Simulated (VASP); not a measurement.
MgTe (space group P6_3/mmc): computed properties

These are PBEsol GGA, VASP's PBE PAW potentials (set 64) (plane waves; VASP) values and carry that method's errors.

For MgTe, the space group comes out as P6_3/mmc (194). The cell comes out as a = b = 4.1818 Å, c = 6.8090 Å, α = β = 90.00°, γ = 120.00° and the volume per atom is 25.78 Å³/atom. The band gap (over mesh and band path) is 0.82 eV and the smallest direct gap (over mesh and band path) is 1.94 eV. The band-edge character is indirect, Γ to K and the density is 4.89 g/cm³.

MgTe is taken in the hexagonal space group P6₃/mmc (No. 194), the NiAs type structure, Pearson symbol hP4. Conventional cell: a = 4.182 Å, b = 4.182 Å, c = 6.809 Å, α = 90.00°, β = 90.00°, γ = 120.00°. Mg on 2a is surrounded by 6 Te at 2.954 Å (octahedral). Te on 2c is coordinated by 6 Mg at 2.954 Å (trigonal prismatic). (Neighbours: up to the widest gap in distance over summed covalent radii, below 1.35, at either atom; cation-cation and far metal-metal contacts left out.)

Unless said otherwise, spin-orbit coupling is left out, though it shifts the bands of the heavy elements here.

The structure comes from a computed database's MgTe entry (P6_3/mmc); how it stands against other phases isn't given here. It was relaxed first. Symmetry was kept, so distortions that lower it aren't found.
